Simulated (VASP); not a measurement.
A 62-atom supercell of MgO (rock salt) holds Mg vacancy with a neighbouring O vacancy in charge state -1. It is relaxed twice with PBE, with the total moment held at 1 and at 3 μB, and each geometry then gets a single HSE06 run without further relaxation. The energies are HSE06 screened hybrid, VASP's PBE PAW potentials (set 64) (plane waves; VASP) values and carry that method's errors. Run with PREC = Normal, LREAL = Auto, ISYM = 0, NELECT = 249.0, EDIFF = 1E-5, 400 eV cut-off, 1×1×1 Γ-centred mesh, Gaussian smearing of 0.050 eV, potentials Mg O.

The cell is charged, with a uniform compensating background. The supercell is sampled at Γ alone, which is coarse: total energies, pressure and levels can be off, energies of defects by several tenths of an eV.

Task: Which spin state lies lower, and by how much?

Result: The state with 1 μB lies lower, by 6.22 eV. The gap is this large because the 3 μB state is an excited one: an electron is lifted from the filled spin-down levels into a spin-up level that is empty at 1 μB and lies far above them.

The cell is a supercell with a defect, built from MgO (rock salt). The cell's shape comes from a PBE relaxation.
